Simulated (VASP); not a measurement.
# TaNbSNF in VASP: single point with LDA

Aim: the single point of TaNbSNF with LDA.

All numbers are computed with VASP 6.6.1; they aren't measurements. Logs are shortened: lines on timing, memory, paths and dates and some standing lists are left out, and cuts for length are marked.

## Step 1: The cell of the first run

The cell holds a slab with vacuum, 10 atoms: a = 3.242 Å, b = 3.242 Å, c = 30.373 Å, α = 90.00°, β = 90.00°, γ = 120.00°.

## Step 2: Single point, LDA

Input file INCAR:

```
ALGO = Normal
DIPOL = 0.5 0.5 0.508
EDIFF = 1E-6
EFIELD = 0.1
ENCUT = 520
IDIPOL = 3
ISIF = 2
ISMEAR = -1
LASPH = T
LCHARG = F
LDIPOL = T
LREAL = F
LWAVE = F
NBANDS = 53
NELM = 80
PREC = Accurate
SIGMA = 0.05
```

Input file KPOINTS:

```
k-points
0
Gamma
  12 12 1
```

Input file POSCAR:

```
TaNbSNF
1.0
    3.2418580211      0.0000000000      0.0000000000
   -1.6209290105      2.8075314017      0.0000000000
    0.0000000000      0.0000000000     30.3728445551
S Nb N F Ta
2 2 2 2 2
Direct
    0.3333333333      0.6666666667      0.2962729310
    0.6666666667      0.3333333333      0.4755469183
    0.6666666667      0.3333333333      0.3488005857
    0.3333333333      0.6666666667      0.4228179170
    0.0000000000      0.0000000000      0.3857498545
    0.6666666667      0.3333333333      0.6293524930
    0.0000000000      0.0000000000      0.5565226189
    0.3333333333      0.6666666667      0.7038108920
    0.3333333333      0.6666666667      0.5961614550
    0.0000000000      0.0000000000      0.6616668123
```

Potentials or basis: VASP PAW LDA potentials, release 64 (S, Nb_sv, N, F, Ta_pv).

The run is started by

```
> cat potpaw_LDA.64/S/POTCAR potpaw_LDA.64/Nb_sv/POTCAR potpaw_LDA.64/N/POTCAR potpaw_LDA.64/F/POTCAR potpaw_LDA.64/Ta_pv/POTCAR > POTCAR
> mpirun -np 1 vasp_std > vasp.out
```

OUTCAR:

```text
EDIFF = 1E-6
   ENCUT = 520
   ISIF = 2
   ISMEAR = -1
   LASPH = T
   LREAL = F
   NELM = 80
   PREC = Accurate

 ion  position               nearest neighbor table
   1  0.333  0.667  0.296-   3 2.46   3 2.46   3 2.46
   2  0.667  0.333  0.476-   4 2.46   4 2.46   4 2.46
   3  0.667  0.333  0.349-   5 2.18   5 2.18   5 2.18   1 2.46   1 2.46   1 2.46   4 2.93   4 2.93
                             4 2.93
   4  0.333  0.667  0.423-   5 2.18   5 2.18   5 2.18   2 2.46   2 2.46   2 2.46   3 2.93   3 2.93
                             3 2.93
   5  0.000  0.000  0.386-   3 2.18   3 2.18   3 2.18   4 2.18   4 2.18   4 2.18
   6  0.667  0.333  0.629-  10 2.11  10 2.11  10 2.11   9 2.13   9 2.13   9 2.13
   7  0.000  0.000  0.557-   9 2.23   9 2.23   9 2.23
   8  0.333  0.667  0.704-  10 2.27  10 2.27  10 2.27
   9  0.333  0.667  0.596-   6 2.13   6 2.13   6 2.13   7 2.23   7 2.23   7 2.23  10 2.73  10 2.73
                            10 2.73
  10  0.000  0.000  0.662-   6 2.11   6 2.11   6 2.11   8 2.27   8 2.27   8 2.27   9 2.73   9 2.73
                             9 2.73

  LATTYP: Found a hexagonal cell.
 ALAT       =     3.2418580211
 C/A-ratio  =     9.3689619833

  Lattice vectors:

 A1 = (   3.2418580211,   0.0000000000,   0.0000000000)
 A2 = (  -1.6209290105,   2.8075314017,   0.0000000000)
 A3 = (   0.0000000000,   0.0000000000,  30.3728445551)

Analysis of symmetry for initial positions (statically):
=====================================================================
 Subroutine PRICEL returns:
 Original cell was already a primitive cell.

 Routine SETGRP: Setting up the symmetry group for a
 hexagonal supercell.

 Subroutine GETGRP returns: Found  6 space group operations
 (whereof  6 operations were pure point group operations)
 out of a pool of 24 trial point group operations.

The static configuration has the point symmetry C_3v.

Analysis of symmetry for dynamics (positions and initial velocities):
=====================================================================
 An external electric field (EFIELD) may reduce the allowed symmetry operations
 Subroutine PRICEL returns:
 Original cell was already a primitive cell.

 Routine SETGRP: Setting up the symmetry group for a
 hexagonal supercell.

 Subroutine GETGRP returns: Found  6 space group operations
 (whereof  6 operations were pure point group operations)
 out of a pool of 24 trial point group operations.

The dynamic configuration has the point symmetry C_3v.

 Subroutine INISYM returns: Found  6 space group operations
 (whereof  6 operations are pure point group operations),
 and found     1 'primitive' translations

----------------------------------------------------------------------------------------

                                     Primitive cell

  volume of cell :     276.4420

  direct lattice vectors                    reciprocal lattice vectors
     3.241858021  0.000000000  0.000000000     0.308465082  0.178092398  0.000000000
    -1.620929011  2.807531402  0.000000000     0.000000000  0.356184796  0.000000000
     0.000000000  0.000000000 30.372844555     0.000000000  0.000000000  0.032924147

  length of vectors
     3.241858021  3.241858021 30.372844555     0.356184796  0.356184796  0.032924147

  position of ions in fractional coordinates (direct lattice)
     0.333333333  0.666666667  0.296272931
     0.666666667  0.333333333  0.475546918
     0.666666667  0.333333333  0.348800586
     0.333333333  0.666666667  0.422817917
     0.000000000  0.000000000  0.385749854
     0.666666667  0.333333333  0.629352493
     0.000000000  0.000000000  0.556522619
     0.333333333  0.666666667  0.703810892
     0.333333333  0.666666667  0.596161455
     0.000000000  0.000000000  0.661666812

  ion indices of the primitive-cell ions
   primitive index   ion index
                 1           1
                 2           2
                 3           3
                 4           4
                 5           5
                 6           6
                 7           7
                 8           8
                 9           9
                10          10

----------------------------------------------------------------------------------------

 KPOINTS: k-points

Automatic generation of k-mesh.
 Grid dimensions read from file:
 generate k-points for:   12   12    1

 Generating k-lattice:

  Cartesian coordinates                     Fractional coordinates (reciprocal lattice)
     0.025705423  0.014841033  0.000000000     0.083333333  0.000000000  0.000000000
     0.000000000  0.029682066  0.000000000     0.000000000  0.083333333  0.000000000
     0.000000000  0.000000000  0.032924147     0.000000000  0.000000000  1.000000000

  Length of vectors
     0.029682066  0.029682066  0.032924147

  Shift w.r.t. Gamma in fractional coordinates (k-lattice)
     0.000000000  0.000000000  0.000000000

 Subroutine IBZKPT returns following result:
 ===========================================

 Found     19 irreducible k-points:

 Following reciprocal coordinates:
            Coordinates               Weight
  0.000000  0.000000  0.000000      1.000000
  0.083333  0.000000  0.000000      6.000000
  0.166667  0.000000  0.000000      6.000000
  0.250000  0.000000  0.000000      6.000000
  0.333333 -0.000000  0.000000      6.000000
  0.416667  0.000000  0.000000      6.000000
[... 11 lines left out ...]
  0.333333  0.250000  0.000000     12.000000
  0.333333  0.333333  0.000000      2.000000
   k-points           NKPTS =     19   k-points in BZ     NKDIM =     19   number of bands    NBANDS=     53
   number of dos      NEDOS =    301   number of ions     NIONS =     10
   total plane-waves  NPLWV = 138240
   dimension x,y,z NGX =    24 NGY =   24 NGZ =  240
   dimension x,y,z NGXF=    48 NGYF=   48 NGZF=  480
   ions per type =               2   2   2   2   2
   NGX,Y,Z   is equivalent  to a cutoff of  12.31, 12.31, 13.14 a.u.
   NGXF,Y,Z  is equivalent  to a cutoff of  24.61, 24.61, 26.27 a.u.
 SYSTEM =  unknown system
   PREC   = accura    normal or accurate (medium, high low for compatibility)
   ISTART =      0    job   : 0-new  1-cont  2-samecut
   ICHARG =      2    charge: 1-file 2-atom 10-const
   ISPIN  =      1    spin polarized calculation?
   LNONCOLLINEAR =      F non collinear calculations
   LSORBIT =      F    spin-orbit coupling
   LASPH  =      T    aspherical Exc in radial PAW
   ENCUT  =  520.0 eV  38.22 Ry    6.18 a.u.   6.03  6.03 56.47*2*pi/ulx,y,z
   NELM   =     80;   NELMIN=  2; NELMDL= -5     # of ELM steps
   EDIFF  = 0.1E-05   stopping-criterion for ELM
   LREAL  =      F    real-space projection
   EDIFFG = 0.1E-04   stopping-criterion for IOM
   NSW    =      0    number of steps for IOM
   IBRION =     -1    ionic relax: 0-MD 1-quasi-New 2-CG
   NFREE  =      0    steps in history (QN), initial steepest desc. (CG)
   ISIF   =      2    stress and relaxation
   ISYM   =      2    0-nonsym 1-usesym 2-fastsym
   POTIM  = 0.5000    time-step for ionic-motion
   TEBEG  =    0.0;   TEEND  =   0.0 temperature during run
   PSTRESS=    0.0 pullay stress
   NELECT =      84.0000    total number of electrons
   NUPDOWN=      -1.0000    fix difference up-down
   EMIN   =  10.00;   EMAX   =-10.00  energy-range for DOS
   EFERMI =   0.00;   METHOD = LEGACY
   ISMEAR =    -1;   SIGMA  =   0.05  broadening in eV -4-tet -1-fermi 0-gaus
   EFERMI_NEDOS =   21; number of points for ismear=-14 and -15
   IALGO  =     38    algorithm
   IMIX   =      4    mixing-type and parameters
     AMIX     =   0.40;   BMIX     =  1.00
     AMIX_MAG =   1.60;   BMIX_MAG =  1.00
  volume/ion in A,a.u.               =      27.64       186.55
  Fermi-wavevector in a.u.,A,eV,Ry     =   1.100609  2.079850 16.481297  1.211341
  Thomas-Fermi vector in A             =   2.237023
   LORBIT       =      0    0 simple, 1 ext, 2 COOP (PROOUT), +10 PAW based schemes
   GGA     = CA    functional components
   LHFCALC =     F    Hartree Fock is set to
   AEXX    =    0.0000 exact exchange contribution
   IVDW    =     0    specifies the selected vdW correction
   LEPSILON=     F    determine dielectric tensor
   LRPA    =     F    only Hartree local field effects (RPA)
 non-spin polarized calculation
  energy-cutoff  :      520.00
  volume of cell :      276.44
 maximum number of plane-waves:      7524
   NGX = 13   NGY = 13   NGZ =113

 dipolmoment           0.000000      0.000000      0.000715 electrons x Angstroem

 number of electron      84.0000031 magnetization

 dipolmoment           0.000000      0.000000     -0.028518 electrons x Angstroem

 Free energy of the ion-electron system (eV)
  ---------------------------------------------------
  ext. energy  EPLUGINS =         0.00000000
  ---------------------------------------------------
  free energy    TOTEN  =       -94.71648408 eV

  energy without entropy =      -94.69206342  energy(sigma->0) =      -94.70427375

 E-fermi :   1.7254     XC(G=0):  -6.1678

 val. band max:        1.5601924457   @ k =   0.2500   0.0833   0.0000
 cond. band min:       1.7301251983   @ k =   0.2500   0.0833   0.0000
 fundamental gap:      0.1699327526
 Fermi energy:         1.7254010624

 k-point     1 :       0.0000    0.0000    0.0000
  band No.  band energies     occupation
      1     -53.9381      2.00000
      2     -53.7982      2.00000
      3     -34.6545      2.00000
      4     -34.0660      2.00000
      5     -34.0660      2.00000
      6     -33.8078      2.00000
[... 45 lines left out ...]
     52       3.8522      0.00000
     53       3.8523      0.00000
[... 1006 lines left out ...]
     52       5.1161      0.00000
     53       5.2503      0.00000

------------------------ aborting loop because EDIFF is reached ----------------------------------------

 vacuum level on the upper side and lower side of the slab       (xc-potential included)        -1.974         1.587

  FORCE on cell =-STRESS in cart. coord.  units (eV):
  Direction    XX          YY          ZZ          XY          YZ          ZX
  --------------------------------------------------------------------------------------
  -------------------------------------------------------------------------------------
  Total        0.3865375      0.3865375      0.2878983      0.0000000      0.0000000      0.0000000
  in kB        2.2402584      2.2402584      1.6685743      0.0000000      0.0000000      0.0000000
  external PRESSURE =       2.0496970 kB  Pullay stress =       0.0000000 kB

 VOLUME and BASIS-vectors are now :
 -----------------------------------------------------------------------------
  energy-cutoff  :      520.00
  volume of cell :      276.44
      direct lattice vectors                 reciprocal lattice vectors
     3.241858021  0.000000000  0.000000000     0.308465082  0.178092398  0.000000000
    -1.620929011  2.807531402  0.000000000     0.000000000  0.356184796  0.000000000
     0.000000000  0.000000000 30.372844555     0.000000000  0.000000000  0.032924147

 POSITION                                       TOTAL-FORCE (eV/Angst)
 -----------------------------------------------------------------------------------
     -0.00000      1.87169      8.99865         0.000000      0.000000      0.015245
      1.62093      0.93584     14.44371        -0.000000      0.000000     -0.017696
      1.62093      0.93584     10.59407        -0.000000      0.000000     -0.024865
     -0.00000      1.87169     12.84218        -0.000000      0.000000      0.024531
      0.00000      0.00000     11.71632        -0.000000      0.000000      0.000557
      1.62093      0.93584     19.11523         0.000000      0.000000     -0.001858
      0.00000      0.00000     16.90317         0.000000      0.000000     -0.062561
     -0.00000      1.87169     21.37674        -0.000000     -0.000000      0.048369
     -0.00000      1.87169     18.10712         0.000000     -0.000000     -0.098344
      0.00000      0.00000     20.09670        -0.000000      0.000000      0.116622
 -----------------------------------------------------------------------------------
    total drift:                                0.000000     -0.000000      0.000663

  FREE ENERGIE OF THE ION-ELECTRON SYSTEM (eV)
  ---------------------------------------------------
  free  energy   TOTEN  =       -94.7164840822 eV

  energy  without entropy=      -94.6920634168  energy(sigma->0) =      -94.70427375

 vacuum level on the upper side and lower side of the slab         4.299         7.867
```

Run time: 9.9 min. Hardware: 1 thread of AMD EPYC 7R13 (Zen 3), shared host; peak memory 0.45 GiB.

What came out:

```yaml
Free_energy: -94.7165 eV
Largest_force: 0.117 eV/Å
Band_gap_on_the_k_mesh: zero (bands 42 and 43 overlap by 1.00 eV)
```

Forces on the atoms (eV/Å):
```
S    0.000  0.000  0.015
S    0.000  0.000 -0.018
Nb   0.000  0.000 -0.025
Nb   0.000  0.000  0.025
N    0.000  0.000  0.001
N    0.000  0.000 -0.002
F    0.000  0.000 -0.063
F    0.000  0.000  0.048
Ta   0.000  0.000 -0.098
Ta   0.000  0.000  0.117
```

Caveat: spin-orbit coupling is left out, which moves the levels of the heavy elements.

The gap in the log of VASP goes by the Fermi energy; the results here count the filled bands.